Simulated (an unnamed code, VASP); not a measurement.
# InGe2: VASP beside the unnamed code, part 2 of 2

Aim: how closely do two programs agree when they are given the same cell, functional and k mesh? The cell is generated by rule, not measured, and may not be a known phase. The cell is taken from a series of runs on this material, whose earlier steps may have relaxed, scaled, displaced or heated it; both programs get it as it stands.

VASP 6.6.1 and the unnamed code.

So far. Step 5 (unnamed code: single point, PBE, pair 2): The run ends at a pressure of 0.00 GPa.

**6. VASP: single point, PBE, pair 2 (continued)**

Level of this step: PBE; plane waves and PAW (In_d, Ge_d); invented cell (VASP).

Numbers of over 12 decimals in the logs are rounded to 6 here.

From OUTCAR (step 6):

```text
  Total       -0.0371891     -0.0371891     -0.0242871     -0.0000000      0.0000000      0.0000000
  in kB       -0.8198171     -0.8198171     -0.5353987     -0.0000000      0.0000000      0.0000000
  external PRESSURE =      -0.7250110 kB  Pullay stress =       0.0000000 kB

 POSITION                                       TOTAL-FORCE (eV/Angst)
 -----------------------------------------------------------------------------------
      0.00000      0.00000      0.00000         0.000000     -0.000000      0.000000
     -0.00000      2.58729      2.08948        -0.000000      0.000000      0.000000
      2.24065      1.29364      2.08948         0.000000     -0.000000     -0.000000
 -----------------------------------------------------------------------------------
    total drift:                                0.000000      0.000000     -0.000000

  FREE ENERGIE OF THE ION-ELECTRON SYSTEM (eV)
  ---------------------------------------------------
  free  energy   TOTEN  =       -10.8122815050 eV

  energy  without entropy=      -10.8119095681  energy(sigma->0) =      -10.81215753

[... 3 further parts left out ...]
[key lines of the parts left out:]
E-fermi :   5.7351
```

The run ends at a pressure of -0.07 GPa.

**7. Comparison**

Compared:

```csv
quantity,unnamed code,VASP,difference
pressure (GPa),0.00,-0.07,+0.07
```

**8. VASP: single point, PBE, pair 3**

A single point takes one fixed geometry, so differences don't come from the geometry; what else differs is listed under the comparison.

Contents of INCAR:

```
SYSTEM = InGe2
PREC = Accurate
ENCUT = 500
EDIFF = 1E-06
NELM = 120
ISMEAR = 1
SIGMA = 0.2
LREAL = .FALSE.
ALGO = Normal
GGA = PE
NBANDS = 26
LORBIT = 11
LWAVE = .FALSE.
LCHARG = .FALSE.
ISIF = 2
LASPH = .TRUE.
GGA_COMPAT = .FALSE.
KPAR = 2
```

Contents of POSCAR:

```
InGe2
1.0
    4.4813099044      0.0000037191      0.0000000000
   -2.2406581730      3.8809263599      0.0000000000
    0.0000000000      0.0000000000      4.1789659809
In Ge
1 2
Direct
    0.0000000000      0.0000000000      0.0000000000
    0.3333333333      0.6666666667      0.3923178600
    0.6666666667      0.3333333333      0.6076821400
```

Contents of KPOINTS:

```
Automatic mesh
0
Gamma
12 12 12
0 0 0
```

The projector-augmented-wave data sets are In_d and Ge_d (PBE family, release 64).

The run is started by

```console
mpirun -np 2 vasp_std
```

What it wrote:

```text
[... set-up lines as in an earlier step ...]
 entering main loop
       N       E                     dE             d eps       ncg     rms          rms(c)
DAV:   1     0.321200507009E+03    0.32120E+03   -0.20313E+04 10802   0.357E+03
DAV:   2     0.368579786872E+02   -0.28434E+03   -0.28040E+03 10044   0.635E+02
DAV:   3    -0.891995162653E+01   -0.45778E+02   -0.45342E+02 11640   0.191E+02
DAV:   4    -0.108456018198E+02   -0.19257E+01   -0.19153E+01 11718   0.441E+01
[...]
DAV:  10    -0.108027358896E+02   -0.87747E-05   -0.54080E-05 13448   0.786E-02    0.235E-02
DAV:  11    -0.108027376010E+02   -0.17115E-05   -0.83899E-06 10452   0.318E-02    0.119E-02
DAV:  12    -0.108027372545E+02    0.34651E-06   -0.20624E-06  7632   0.143E-02
   1 F= -.10802737E+02 E0= -.10802628E+02  d E =-.328940E-03
```

From OUTCAR (step 8):

```text
  Total       -1.3544475     -1.3544475     -0.0363711     -0.0000000      0.0000000     -0.0000000
  in kB      -29.8581796    -29.8581796     -0.8017847     -0.0000000      0.0000000     -0.0000000
  external PRESSURE =     -20.1727146 kB  Pullay stress =       0.0000000 kB

 POSITION                                       TOTAL-FORCE (eV/Angst)
 -----------------------------------------------------------------------------------
      0.00000      0.00000      0.00000        -0.000000      0.000000      0.000000
     -0.00000      2.58729      1.63948         0.000000     -0.000000      0.128919
      2.24065      1.29364      2.53948        -0.000000      0.000000     -0.128919
 -----------------------------------------------------------------------------------
    total drift:                               -0.000000      0.000000      0.000000

  FREE ENERGIE OF THE ION-ELECTRON SYSTEM (eV)
  ---------------------------------------------------
  free  energy   TOTEN  =       -10.8027372545 eV

  energy  without entropy=      -10.8024083143  energy(sigma->0) =      -10.80262761

[... 1 part as in an earlier step ...]

[... 2 further parts left out ...]
[key lines of the parts left out:]
E-fermi :   5.6561
```

The run ends at a pressure of -2.02 GPa, with forces up to 0.13 eV/Å.

**9. The unnamed code: single point, PBE, pair 3**

The same cell, functional, mesh and smearing now go to the unnamed code, which takes its cutoff from its data sets.

The cell is taken from a series of runs on this material, whose earlier steps may have relaxed, scaled, displaced or heated it; both programs get it as it stands.

Contents of input.yaml:

```yaml
crystal:
  lattice:
    - [4.4813099044, 3.7191e-06, 0.0]
    - [-2.240658173, 3.8809263599, 0.0]
    - [0.0, 0.0, 4.1789659809]
  atoms:
    - { symbol: In, position: [0.0, 0.0, 0.0] }
    - { symbol: Ge, position: [0.3333333333, 0.6666666667, 0.39231786] }
    - { symbol: Ge, position: [0.6666666667, 0.3333333333, 0.60768214] }
kpoints:
  mp_grid: { grid: [12, 12, 12] }
hamiltonian:
  xc: pbe
  pseudopotentials: { kind: nc }
scf:
  occupations: { method: methfessel_paxton, width: 0.2 }
output:
  forces: true
  stress: true
  eigenvalues: true
```

The run is started by

```console
dft run input.yaml --threads 8 --pin off --max-ram 14336MiB --backend cpu --events-out ev --progress --plain --runs-dir out
```

What it wrote:

```text
[...]
Crystal: 3 atoms, lattice volume = 72.679 Å³
Basis set: ecut = 1061.244064 eV, 5705 PW (Γ), exchange–correlation on 96×96×90 points (8 copies of the dense FFT grid, shifted against one another)
Bands: 25, of which v1, the nominal top of the filled ones, is band 21 counted from 1 (20 counted from 0)
Symmetry: 12 space group operations
[...]
k-points: 193 of 1728
[...]
--- Band table (eV; the first three rows and the last of 193) ---
  k-point 0: bands = [... 17 lower, 6.7444, 8.3332, 8.3332, 9.3662, 9.8434, 9.8434, 11.7737, 16.4398]
  k-point 1: bands = [... 17 lower, 6.7861, 8.3524, 8.3524, 9.5592, 9.9110, 9.9110, 11.8379, 16.1296]
  k-point 2: bands = [... 17 lower, 6.8932, 8.4069, 8.4069, 10.0053, 10.1115, 10.1115, 11.9448, 15.6158]
  k-point 192: bands = [... 17 lower, 5.2908, 5.4404, 6.3961, 6.3961, 13.3937, 13.3937, 13.6410, 15.6876]
[key lines of the parts left out:]
SCF converged after 8 iterations
Free energy (F): -6667.983733 eV
Fermi energy:    9.592920 eV
P = ⅓ Tr σ = -1.9842 GPa (-19.842 kbar)
```

Elapsed: 6.2 s, on 8 threads of Arm Neoverse V2, shared host; peak memory 1.2 GiB.

The run ends at a pressure of -1.98 GPa, with forces up to 0.13 eV/Å.

**10. Comparison**

Both answers:

```
      quantity  unnamed  VASP  difference
pressure (GPa)   -1.98  -2.02       +0.03
```

Forces (eV/Å; atoms numbered as in POSCAR):

```
atom       unnamed x, y, z          VASP x, y, z
 In1   0.000, 0.000, 0.000   0.000, 0.000, 0.000
 Ge2   0.000, 0.000, 0.129   0.000, 0.000, 0.129
 Ge3  0.000, 0.000, -0.129  0.000, 0.000, -0.129
```

The forces differ by 0.2 meV/Å r.m.s., which is 0.3 % of the r.m.s. force of 0.061 eV/Å (both taken over all components).

**11. Outcome**

| Item | Value |
| --- | --- |
| difference in pressure (single point, PBE, pair 1) | -1.0 GPa |
| difference in pressure (single point, PBE, pair 2) | 0.071 GPa |
| r.m.s. force difference (single point, PBE, pair 3) | 0.16 meV/Å |

**Reading.** The difference in pressure is -1.0 GPa (single point, PBE, pair 1), at about the 1 GPa picked in this series as the mark of a large difference. 5 further pairs of this series are not shown here. How closely two codes agree says nothing of how well the functional describes the real material.

[Lines on the potential files, build, host, timing and source positions are cut from VASP's logs without a mark.]

[Logs are printed without paths, hosts, clocks, repeated set-up lines and the standing remarks that a program may print on its own settings, such as how far it seeks lower states.]

[Hosts, paths, dates, database ids (printed as entryN), source tags and the programs' standing remarks are cut or masked in the printed files.]

[VASP runs that did not converge can be left out without a line of their own.]
